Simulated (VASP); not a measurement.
Calculation: PBEsol GGA, VASP's PBE PAW potentials (set 64) (plane waves; VASP 6.6.1).

Input for VASP

### POSCAR
```
Mg2Si
4.4700180
  0.0000000000   0.7071067907   0.7071067907
  0.7071067907   0.0000000000   0.7071067907
  0.7071067907   0.7071067907   0.0000000000
Mg Si
2 1
Cart
  0.3535533953   0.3535533953   0.3535533953
  1.0606601860   1.0606601860   1.0606601860
  0.0000000000   0.0000000000   0.0000000000
```

**KPOINTS**
```
Automatic mesh
0
Gamma
7 7 7
0 0 0
```

### INCAR
```
SYSTEM = Mg2Si
PREC = Accurate
ENCUT = 400
EDIFF = 1E-7
NELM = 100
ALGO = Normal
LREAL = .FALSE.
LASPH = .TRUE.
ISMEAR = -5
GGA = PS
LWAVE = .FALSE.
LCHARG = .TRUE.
LORBIT = 11
NEDOS = 601
ISIF = 2
LEFG = .TRUE.
```

POTCAR, in this order: Mg Si (PBE.64 set). Program: vasp_std.

Output of the run:

**OUTCAR**
```
 ion  position               nearest neighbor table
   1  0.250  0.250  0.250-   3 2.74   3 2.74   3 2.74   3 2.74   2 3.16   2 3.16   2 3.16   2 3.16
                             2 3.16   2 3.16
   2  0.750  0.750  0.750-   3 2.74   3 2.74   3 2.74   3 2.74   1 3.16   1 3.16   1 3.16   1 3.16
                             1 3.16   1 3.16
   3  0.000  0.000  0.000-   2 2.74   2 2.74   2 2.74   1 2.74   2 2.74   1 2.74   1 2.74   1 2.74
  LATTYP: Found a face centered cubic cell.
 ALAT       =     6.3215601644
 Subroutine PRICEL returns:
 Original cell was already a primitive cell.
 Subroutine GETGRP returns: Found 48 space group operations
The static configuration has the point symmetry O_h .
The dynamic configuration has the point symmetry O_h .
 Subroutine INISYM returns: Found 48 space group operations
 Subroutine IBZKPT returns following result:
 Found     20 irreducible k-points:

 Following reciprocal coordinates:
            Coordinates               Weight
  0.000000  0.000000  0.000000      1.000000
  0.142857  0.000000  0.000000      8.000000
  0.285714  0.000000  0.000000      8.000000
  0.428571  0.000000  0.000000      8.000000
  0.142857  0.142857  0.000000      6.000000
  0.285714  0.142857  0.000000     24.000000
  0.428571  0.142857  0.000000     24.000000
 -0.428571  0.142857  0.000000     24.000000
 -0.285714  0.142857  0.000000     24.000000
 -0.142857  0.142857  0.000000     12.000000
  0.285714  0.285714  0.000000      6.000000
  0.428571  0.285714  0.000000     24.000000
 -0.428571  0.285714  0.000000     24.000000
 -0.285714  0.285714  0.000000     12.000000
  0.428571  0.428571  0.000000      6.000000
 -0.428571  0.428571  0.000000     12.000000
  0.428571  0.285714  0.142857     24.000000
 -0.428571  0.285714  0.142857     48.000000
 -0.428571  0.428571  0.142857     24.000000
 -0.285714  0.428571  0.142857     24.000000
   k-points           NKPTS =     20   k-points in BZ     NKDIM =     20   number of bands    NBANDS=      8
   number of dos      NEDOS =    601   number of ions     NIONS =      3
   total plane-waves  NPLWV =  27000
   dimension x,y,z NGX =    30 NGY =   30 NGZ =   30
   dimension x,y,z NGXF=    60 NGYF=   60 NGZF=   60
   ions per type =               2   1
   PREC   = accura    normal or accurate (medium, high low for compatibility)
   ISTART =      0    job   : 0-new  1-cont  2-samecut
   ICHARG =      2    charge: 1-file 2-atom 10-const
   ISPIN  =      1    spin polarized calculation?
   LNONCOLLINEAR =      F non collinear calculations
   LSORBIT =      F    spin-orbit coupling
   INIWAV =      1    electr: 0-lowe 1-rand  2-diag
   ENCUT  =  400.0 eV  29.40 Ry    5.42 a.u.   7.29  7.29  7.29*2*pi/ulx,y,z
   NELM   =    100;   NELMIN=  2; NELMDL= -5     # of ELM steps
   EDIFF  = 0.1E-06   stopping-criterion for ELM
   LREAL  =      F    real-space projection
   NLSPLINE    = F    spline interpolate recip. space projectors
   LMAXMIX     =    2 max onsite mixed and CHGCAR
   VOSKOWN=      0    Vosko Wilk Nusair interpolation
   EDIFFG = 0.1E-05   stopping-criterion for IOM
   NSW    =      0    number of steps for IOM
   NBLOCK =      1;   KBLOCK =      1    inner block; outer block
   IBRION =     -1    ionic relax: 0-MD 1-quasi-New 2-CG
   NFREE  =      0    steps in history (QN), initial steepest desc. (CG)
   ISIF   =      2    stress and relaxation
   ISYM   =      2    0-nonsym 1-usesym 2-fastsym
   TEIN   =    0.0    initial temperature
   TEBEG  =    0.0;   TEEND  =   0.0 temperature during run
   SMASS  =  -3.00    Nose mass-parameter (am)
   PSTRESS=    0.0 pullay stress
   NELECT =       8.0000    total number of electrons
   EFERMI =   0.00;   METHOD = LEGACY
   ISMEAR =    -5;   SIGMA  =   0.20  broadening in eV -4-tet -1-fermi 0-gaus
   IALGO  =     38    algorithm
   LDIAG  =      T    sub-space diagonalisation (order eigenvalues)
...
```

**OSZICAR**
```
       N       E                     dE             d eps       ncg     rms          rms(c)
DAV:   1     0.257083766529E+01    0.25708E+01   -0.23883E+03   320   0.579E+02
DAV:   2    -0.997862085237E+01   -0.12549E+02   -0.11979E+02   448   0.595E+01
DAV:   3    -0.102138018481E+02   -0.23518E+00   -0.23518E+00   440   0.931E+00
DAV:   4    -0.102147089744E+02   -0.90713E-03   -0.90713E-03   520   0.657E-01
DAV:   5    -0.102147096089E+02   -0.63443E-06   -0.63443E-06   416   0.164E-02    0.352E+00
DAV:   6    -0.974094461079E+01    0.47376E+00   -0.11452E+00   344   0.442E+00    0.196E+00
DAV:   7    -0.966660714668E+01    0.74337E-01   -0.37625E-01   432   0.269E+00    0.883E-01
DAV:   8    -0.966346623588E+01    0.31409E-02   -0.91458E-03   344   0.695E-01    0.203E-01
DAV:   9    -0.966344675262E+01    0.19483E-04   -0.17567E-04   480   0.876E-02    0.129E-01
DAV:  10    -0.966346701760E+01   -0.20265E-04   -0.59003E-05   384   0.438E-02    0.590E-02
DAV:  11    -0.966346484832E+01    0.21693E-05   -0.43988E-06   384   0.113E-02    0.168E-02
DAV:  12    -0.966346448171E+01    0.36661E-06   -0.12493E-06   344   0.559E-03    0.120E-03
DAV:  13    -0.966346448301E+01   -0.13011E-08   -0.62655E-08   312   0.146E-03
   1 F= -.96634645E+01 E0= -.96634645E+01  d E =0.000000E+00
```

**OUTCAR**
```
------------------------ aborting loop because EDIFF is reached ----------------------------------------
  FORCE on cell =-STRESS in cart. coord.  units (eV):
  Direction    XX          YY          ZZ          XY          YZ          ZX
  --------------------------------------------------------------------------------------
  Total        0.0329810      0.0329810      0.0329810      0.0000000     -0.0000000      0.0000000
  in kB        0.8366841      0.8366841      0.8366841      0.0000000     -0.0000000      0.0000000
  external PRESSURE =       0.8366841 kB  Pullay stress =       0.0000000 kB
  volume of cell :       63.16
      direct lattice vectors                 reciprocal lattice vectors
     0.000000000  3.160780082  3.160780082    -0.158188797  0.158188797  0.158188797
     3.160780082  0.000000000  3.160780082     0.158188797 -0.158188797  0.158188797
     3.160780082  3.160780082  0.000000000     0.158188797  0.158188797 -0.158188797
  FREE ENERGIE OF THE ION-ELECTRON SYSTEM (eV)
  ---------------------------------------------------
  free  energy   TOTEN  =        -9.6634644830 eV

  energy  without entropy=       -9.6634644830  energy(sigma->0) =       -9.66346448

 total charge

# of ion       s       p       d       tot
------------------------------------------
    1        0.181   0.144   0.025   0.350
    2        0.181   0.144   0.025   0.350
    3        0.756   0.956   0.000   1.712
--------------------------------------------------
tot          1.119   1.244   0.049   2.412

 Electric field gradients after diagonalization (V/A^2)
 (convention: |V_zz| > |V_xx| > |V_yy|)
----------------------------------------------------------------------
 ion       V_xx      V_yy      V_zz     asymmetry (V_yy - V_xx)/ V_zz
----------------------------------------------------------------------
   1      -0.000    -0.000     0.000       0.000
   2      -0.000    -0.000     0.000       0.000
   3      -0.000    -0.000     0.000       0.000
```
(Selected blocks of OUTCAR.)

**OUTCAR**
```
 val. band max:        3.6410176544   @ k =   0.0000   0.0000   0.0000

 cond. band min:       3.8792530705   @ k =   0.4286   0.4286   0.0000


 Fermi energy:         3.6617201698

 k-point     1 :       0.0000    0.0000    0.0000
  band No.  band energies     occupation
      1      -5.5399      2.00000
      2       3.6410      2.00000
      3       3.6410      2.00000
      4       3.6410      2.00000
      5       5.5362      0.00000
      6       6.2002      0.00000
      7       6.2002      0.00000
      8       6.2002      0.00000

 k-point     2 :       0.1429    0.0000    0.0000
  band No.  band energies     occupation
      1      -5.3542      2.00000
      2       2.2375      2.00000
      3       3.4448      2.00000
      4       3.4448      2.00000
      5       5.6506      0.00000
      6       6.5377      0.00000
      7       6.5377      0.00000
      8       7.1799      0.00000

 k-point     3 :       0.2857    0.0000    0.0000
  band No.  band energies     occupation
      1      -4.8361      2.00000
      2       0.3783      2.00000
      3       3.1352      2.00000
      4       3.1352      2.00000
      5       5.2219      0.00000
      6       6.5664      0.00000
      7       6.5664      0.00000
      8       8.7336      0.00000

 k-point     4 :       0.4286    0.0000    0.0000
  band No.  band energies     occupation
      1      -4.2083      2.00000
      2      -0.9679      2.00000
      3       2.9562      2.00000
      4       2.9562      2.00000
      5       4.9644      0.00000
      6       6.2160      0.00000
      7       6.2160      0.00000
      8       8.6348      0.00000

 k-point     5 :       0.1429    0.1429    0.0000
  band No.  band energies     occupation
      1      -5.2919      2.00000
      2       2.4433      2.00000
      3       3.0139      2.00000
      4       3.0139      2.00000
      5       5.5762      0.00000
      6       6.4891      0.00000
      7       7.1659      0.00000
...
```

The compound is Mg2Si in the antifluorite structure. It was relaxed first.
